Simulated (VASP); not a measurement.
# From one sheet to two: 1T-CdCl2 monolayer, part 4 of 5

What are the lattice, gap and band positions of 1T-CdCl2 monolayer, and what does a second sheet change?

VASP 6.6.1, plane waves and PAW; the level of theory is named at each step.

So far, gap on the k-mesh (eV): step 2 (relaxing the monolayer) 3.95; step 3 (a second relaxation) 3.95; step 5 (the slab in a field, field -0.1) 3.95; step 8 (a rigid stacking) 3.75.

### 11. A rigid stacking

Level of this step: PBE with D3(BJ); plane waves and PAW (Cd, Cl) (VASP).

The input, INCAR:

```
SYSTEM = CdCl2
PREC = Normal
ENCUT = 360
EDIFF = 1E-05
NELM = 120
ISMEAR = 0
SIGMA = 0.03
LREAL = .FALSE.
ALGO = Fast
GGA = PE
IVDW = 12
NBANDS = 32
LORBIT = 11
LWAVE = .FALSE.
LCHARG = .FALSE.
KPAR = 4
IDIPOL = 3
LDIPOL = .TRUE.
DIPOL = 0.5 0.5 0.5
```

The input, POSCAR:

```
CdCl2
1.0
    3.8354012550      0.0000000000      0.0000000000
   -1.9177006275      3.3215549206      0.0000000000
    0.0000000000      0.0000000000     25.9688148200
Cd Cl
2 4
Direct
    0.0000000000      0.0000000000      0.3838143500
    0.0000000000      0.0000000000      0.6161856500
    0.3333333300      0.6666666700      0.3273156700
    0.6666666700      0.3333333300      0.4403130300
    0.6666666700      0.3333333300      0.5596869700
    0.3333333300      0.6666666700      0.6726843300
```

The input, KPOINTS:

```
Automatic mesh
0
Gamma
9 9 1
0 0 0
```

Potentials, in the order of the species: Cd and Cl (PBE family, release 64).

Launch:

```
> mpirun -np 4 vasp_std
```

What it wrote:

```text
[... set-up lines as in an earlier step ...]
 entering main loop
       N       E                     dE             d eps       ncg     rms          rms(c)
DAV:   1     0.380335744869E+03    0.38034E+03   -0.18371E+04   800   0.989E+02
DAV:   2     0.260076771755E+02   -0.35433E+03   -0.34539E+03  1056   0.272E+02
DAV:   3    -0.156845563557E+02   -0.41692E+02   -0.41494E+02   840   0.925E+01
DAV:   4    -0.165272289557E+02   -0.84267E+00   -0.84075E+00   944   0.149E+01
[...]
RMM:  16    -0.152133810657E+02   -0.62466E-04   -0.22185E-05   622   0.155E-02    0.108E-02
RMM:  17    -0.152133930270E+02   -0.11961E-04   -0.83802E-06   554   0.104E-02    0.355E-03
RMM:  18    -0.152133962149E+02   -0.31879E-05   -0.11514E-06   355   0.541E-03
   1 F= -.16432298E+02 E0= -.16432298E+02  d E =-.218885E-17
```

Wall time 23 s (4 MPI ranks of Intel Xeon Platinum 8259CL at 2.50GHz (Skylake/Cascade Lake), shared host); peak memory 0.92 GiB.

From OUTCAR (step 11):

```text
 Edisp (eV)   -1.21890

  Total      -0.09283    -0.09283     0.91114     0.00000     0.00000    -0.00000
  in kB      -0.44955    -0.44955     4.41257     0.00000     0.00000    -0.00000
  external pressure =        1.17 kB  Pullay stress =        0.00 kB

 POSITION                                       TOTAL-FORCE (eV/Angst)
 -----------------------------------------------------------------------------------
      0.00000      0.00000      9.96720         0.000000     -0.000000     -0.001364
      0.00000      0.00000     16.00161         0.000000      0.000000      0.001364
     -0.00000      2.21437      8.50000        -0.000000      0.000000     -0.009233
      1.91770      1.10718     11.43441         0.000000      0.000000     -0.364109
      1.91770      1.10718     14.53441         0.000000      0.000000      0.364109
     -0.00000      2.21437     17.46881        -0.000000      0.000000      0.009233
 -----------------------------------------------------------------------------------
    total drift:                               -0.000000      0.000000      0.000000

  FREE ENERGIE OF THE ION-ELECTRON SYSTEM (eV)
  ---------------------------------------------------
  free  energy   TOTEN  =       -16.4322984169 eV

  energy  without entropy=      -16.4322984169  energy(sigma->0) =      -16.43229842

[... 2 parts as in an earlier step ...]

[... 1 further part left out ...]
[key lines of the parts left out:]
E-fermi :  -4.1842
```

Energy at zero smearing: -16.43230 eV.

### 12. A rigid stacking

INCAR is that of step 11.

The input, POSCAR:

```
CdCl2
1.0
    3.8354012550      0.0000000000      0.0000000000
   -1.9177006275      3.3215549206      0.0000000000
    0.0000000000      0.0000000000     25.9688148200
Cd Cl
2 4
Direct
    0.0000000000      0.0000000000      0.3838143500
    0.3333333300      0.6666666700      0.6161856500
    0.3333333300      0.6666666700      0.3273156700
    0.6666666700      0.3333333300      0.4403130300
    0.0000000000      1.0000000000      0.5596869700
    0.6666666700      0.3333333300      0.6726843300
```

KPOINTS is that of step 11.

Launch:

```
> mpirun -np 4 vasp_std
```

What it wrote:

```text
[... set-up lines as in an earlier step ...]
 entering main loop
       N       E                     dE             d eps       ncg     rms          rms(c)
DAV:   1     0.384343380188E+03    0.38434E+03   -0.18318E+04   784   0.989E+02
DAV:   2     0.271251241804E+02   -0.35722E+03   -0.34706E+03  1040   0.271E+02
DAV:   3    -0.157626988627E+02   -0.42888E+02   -0.42693E+02   832   0.940E+01
DAV:   4    -0.166370720270E+02   -0.87437E+00   -0.87247E+00   952   0.151E+01
[...]
RMM:  15    -0.153266414809E+02   -0.54784E-04   -0.55379E-05   702   0.297E-02    0.162E-02
RMM:  16    -0.153266897648E+02   -0.48284E-04   -0.19110E-05   622   0.155E-02    0.108E-02
RMM:  17    -0.153266970441E+02   -0.72793E-05   -0.78142E-06   546   0.104E-02
   1 F= -.16549530E+02 E0= -.16549530E+02  d E =-.503964E-17
```

Wall time 21 s (4 MPI ranks); peak memory 0.91 GiB; 71 s of CPU time.

Parts of OUTCAR (step 12):

```text
 Edisp (eV)   -1.22283

  Total      -0.00824    -0.00824    -0.47316    -0.00000     0.00000     0.00000
  in kB      -0.03992    -0.03992    -2.29147    -0.00000     0.00000     0.00000
  external pressure =       -0.79 kB  Pullay stress =        0.00 kB

 POSITION                                       TOTAL-FORCE (eV/Angst)
 -----------------------------------------------------------------------------------
      0.00000      0.00000      9.96720         0.000000     -0.000000      0.035751
     -0.00000      2.21437     16.00161         0.000000      0.000000     -0.037180
     -0.00000      2.21437      8.50000        -0.000000     -0.000000     -0.008910
      1.91770      1.10718     11.43441         0.000000      0.000000      0.000407
      0.00000      0.00000     14.53441         0.000000      0.000000      0.000899
      1.91770      1.10718     17.46881        -0.000000     -0.000000      0.009033
 -----------------------------------------------------------------------------------
    total drift:                               -0.000012      0.000005     -0.000720

  FREE ENERGIE OF THE ION-ELECTRON SYSTEM (eV)
  ---------------------------------------------------
  free  energy   TOTEN  =       -16.5495296833 eV

  energy  without entropy=      -16.5495296833  energy(sigma->0) =      -16.54952968

[... 2 parts as in an earlier step ...]

[... 1 further part left out ...]
[key lines of the parts left out:]
E-fermi :  -4.3720
```

Energy at zero smearing: -16.54953 eV.

### 13. Relaxing the bilayer

The lowest stacking relaxes at the monolayer's lattice.

INCAR, as its differences from that of step 12:

```diff
@@ -3,3 +3,3 @@
 ENCUT = 360
-EDIFF = 1E-05
+EDIFF = 1E-06
 NELM = 120
@@ -16,2 +16,8 @@
 KPAR = 4
+IBRION = 2
+NSW = 50
+ISIF = 2
+EDIFFG = -0.015
+POTIM = 0.4
+MAXMIX = 40
 IDIPOL = 3
```

The input, POSCAR:

```
CdCl2
1.0
    3.8354012550      0.0000000000      0.0000000000
   -1.9177006275      3.3215549206      0.0000000000
    0.0000000000      0.0000000000     25.9688148200
Cd Cl
2 4
Direct
    0.0000000000      0.0000000000      0.3838143500
    0.6666666700      0.3333333300      0.6161856500
    0.3333333300      0.6666666700      0.3273156700
    0.6666666700      0.3333333300      0.4403130300
    1.0000000000      0.0000000000      0.5596869700
    0.3333333300      0.6666666700      0.6726843300
```

KPOINTS is that of step 12.

Launch:

```
> mpirun -np 4 vasp_std
```

What it wrote:

```text
[... set-up lines as in an earlier step ...]
 entering main loop
       N       E                     dE             d eps       ncg     rms          rms(c)
[... 5 cycles as in an earlier step ...]
RMM:   6    -0.154150709788E+02    0.12416E+01   -0.25178E+00   768   0.672E+00    0.957E+00
RMM:   7    -0.153504692562E+02    0.64602E-01   -0.13168E+00   768   0.427E+00    0.305E+00
RMM:   8    -0.153230370069E+02    0.27432E-01   -0.11026E-01   768   0.166E+00    0.114E+00
RMM:   9    -0.153255551083E+02   -0.25181E-02   -0.32826E-02   768   0.914E-01    0.340E-01
RMM:  10    -0.153253407119E+02    0.21440E-03   -0.33478E-03   776   0.366E-01    0.166E-01
RMM:  11    -0.153262494542E+02   -0.90874E-03   -0.25333E-03   768   0.281E-01    0.160E-01
RMM:  12    -0.153262225417E+02    0.26912E-04   -0.47543E-04   780   0.141E-01    0.502E-02
RMM:  13    -0.153262799106E+02   -0.57369E-04   -0.19146E-04   768   0.664E-02    0.164E-02
RMM:  14    -0.153265256622E+02   -0.24575E-03   -0.89424E-05   775   0.397E-02    0.133E-02
RMM:  15    -0.153265734991E+02   -0.47837E-04   -0.48808E-05   749   0.278E-02    0.145E-02
RMM:  16    -0.153266212218E+02   -0.47723E-04   -0.18442E-05   612   0.155E-02    0.104E-02
RMM:  17    -0.153266311083E+02   -0.98864E-05   -0.99867E-06   610   0.107E-02    0.289E-03
RMM:  18    -0.153266325932E+02   -0.14850E-05   -0.10357E-06   460   0.494E-03    0.313E-03
RMM:  19    -0.153266377218E+02   -0.51286E-05   -0.15998E-06   478   0.603E-03    0.206E-03
RMM:  20    -0.153266375243E+02    0.19753E-06   -0.37774E-07   377   0.251E-03
   1 F= -.16549568E+02 E0= -.16549568E+02  d E =-.165496E+02
 curvature:   0.00 expect dE= 0.000E+00 dE for cont linesearch  0.000E+00
 trial: gam= 0.00000 g(F)=  0.113E-03 g(S)=  0.000E+00 ort = 0.000E+00 (trialstep = 0.100E+01)
 search vector abs. value=  0.113E-03
 bond charge predicted
       N       E                     dE             d eps       ncg     rms          rms(c)
DAV:   1    -0.153266350316E+02    0.26903E-05   -0.43153E-02   848   0.976E-01    0.345E-02
RMM:   2    -0.153266823575E+02   -0.47326E-04   -0.60877E-04   768   0.122E-01    0.950E-02
RMM:   3    -0.153266407666E+02    0.41591E-04   -0.50531E-04   768   0.913E-02    0.207E-02
RMM:   4    -0.153266398724E+02    0.89420E-06   -0.31744E-05   768   0.315E-02    0.557E-03
RMM:   5    -0.153266399947E+02   -0.12238E-06   -0.78508E-06   663   0.130E-02
   2 F= -.16549655E+02 E0= -.16549655E+02  d E =-.866061E-04
 trial-energy change:   -0.000087  1 .order   -0.000088   -0.000113   -0.000062
 step:   2.2253(harm=  2.2253)  dis= 0.00323  next Energy=   -16.549694 (dE=-0.126E-03)
 bond charge predicted
       N       E                     dE             d eps       ncg     rms          rms(c)
DAV:   1    -0.153265693996E+02    0.70473E-04   -0.64877E-02   880   0.120E+00    0.419E-02
RMM:   2    -0.153265717809E+02   -0.23814E-05   -0.31151E-04   768   0.103E-01    0.125E-02
RMM:   3    -0.153265790296E+02   -0.72487E-05   -0.66093E-05   768   0.429E-02    0.845E-03
RMM:   4    -0.153265798973E+02   -0.86768E-06   -0.94756E-06   719   0.177E-02
   3 F= -.16549698E+02 E0= -.16549698E+02  d E =-.129600E-03
 curvature:  -1.11 expect dE=-0.264E-04 dE for cont linesearch -0.327E-05
 trial: gam= 0.00000 g(F)=  0.237E-04 g(S)=  0.000E+00 ort =-0.183E-04 (trialstep = 0.125E+01)
 search vector abs. value=  0.237E-04
 reached required accuracy - stopping structural energy minimisation
```

It took 40 s on 4 MPI ranks; peak memory 0.97 GiB; 2.3 min of CPU time.

Parts of OUTCAR (step 13):

```text
   NELECT =      52.0000    total number of electrons

 Edisp (eV)   -1.22301

 E-fermi :  -4.3910

 k-point     1 :       0.0000    0.0000    0.0000
  band No.  band energies     occupation
    ...
     22      -5.0020      2.00000
     23      -4.5917      2.00000
     24      -4.5916      2.00000
     25      -4.5514      2.00000
     26      -4.5514      2.00000
     27      -0.7996      0.00000
     28      -0.3162      0.00000
     29       1.7441      0.00000
     30       1.7780      0.00000
     31       3.1098      0.00000
    ...

 Edisp (eV)   -1.22312

  Total      -0.01181    -0.01181    -0.47923    -0.00000     0.00000     0.00000
  in kB      -0.05719    -0.05719    -2.32085    -0.00000     0.00000     0.00000
  external pressure =       -0.81 kB  Pullay stress =        0.00 kB

 POSITION                                       TOTAL-FORCE (eV/Angst)
 -----------------------------------------------------------------------------------
     -0.00000      0.00000      9.97043        -0.000000      0.000000     -0.002911
      1.91770      1.10718     15.99838         0.000000      0.000000      0.002911
     -0.00000      2.21437      8.49951        -0.000000      0.000000      0.012498
      1.91770      1.10718     11.43401        -0.000000      0.000000      0.011948
     -0.00000      0.00000     14.53481         0.000000      0.000000     -0.011948
     -0.00000      2.21437     17.46931         0.000000     -0.000000     -0.012498
 -----------------------------------------------------------------------------------
    total drift:                                0.000012     -0.000007      0.000009

  FREE ENERGIE OF THE ION-ELECTRON SYSTEM (eV)
  ---------------------------------------------------
  free  energy   TOTEN  =       -16.5496978824 eV

  energy  without entropy=      -16.5496978824  energy(sigma->0) =      -16.54969788

 vacuum level on the upper side and lower side of the slab         3.411         3.411

[... 8 parts as in an earlier step ...]

[... 11 further parts left out ...]
```

CONTCAR:

```
CdCl2
   1.00000000000000
     3.8354012549999998    0.0000000000000000    0.0000000000000000
    -1.9177006274999999    3.3215549206000001    0.0000000000000000
     0.0000000000000000    0.0000000000000000   25.9688148199999986
  Cd              Cl
     2     4
Direct
     0.0000000000000000    0.0000000000000000    0.3839387005311460
     0.6666666699999979    0.3333333300000021    0.6160612994688540
     0.3333333300000021    0.6666666699999979    0.3272967629323830
     0.6666666699999979    0.3333333300000021    0.4402976259555877
     0.0000000000000000    0.0000000000000000    0.5597023740444124
     0.3333333300000021    0.6666666699999979    0.6727032370676169
```

Hardly anything moved in the relaxation; the energy changed by under 0.2 meV an atom.

This step gave:

| Quantity | Value |
| --- | --- |
| electronic cycles | 29 |
| Fermi energy | -4.391 eV |
| dipole moment | 0, 0, 0 e·Å |

The run ended after 3 ionic steps, 0.000 eV below its first step, once the forces on the free atoms met EDIFFG = -0.015.

(Part 4 of 5 ends here.)

[Lines on the potential files, build, host, timing and source positions are cut from VASP's logs without a mark.]

[Logs are printed without paths, hosts, clocks, repeated set-up lines and the standing remarks that a program may print on its own settings, such as how far it seeks lower states.]

[Hosts, paths, dates, database ids (printed as entryN), source tags and the programs' standing remarks are cut or masked in the printed files.]

[Runs that stopped without an error message from VASP are left out.]

[In band tables of VASP the shares of atoms and orbitals are scaled to a sum of 1 inside the atoms' spheres.]
